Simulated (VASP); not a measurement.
All values below come from PBE GGA, VASP's PBE PAW potentials (set 64) (plane waves; VASP). Each cell was relaxed at this level.

Without a dispersion term in the relaxation, distances and binding between the weakly bound layers, chains or molecules are unreliable, and so is what depends on them.

Question: Which of these has an unstable (imaginary) mode at Γ in PBE?
A. TiO2, P4_2/mnm (136)
B. InP, F-43m (216)
C. SnO, P4/nmm (129)
D. BaTe, Fm-3m (225)

Answer: A, TiO2, P4_2/mnm (136). Its optical Γ-point modes are 100i, 48i (×2), 10, 151, 357 (×2), 358, 417, 429 (×2), 470 (×2), 568, 770 cm⁻¹. This instability is a failure of PBE at its own relaxed cell: real rutile is dynamically stable, with soft but real polar modes.
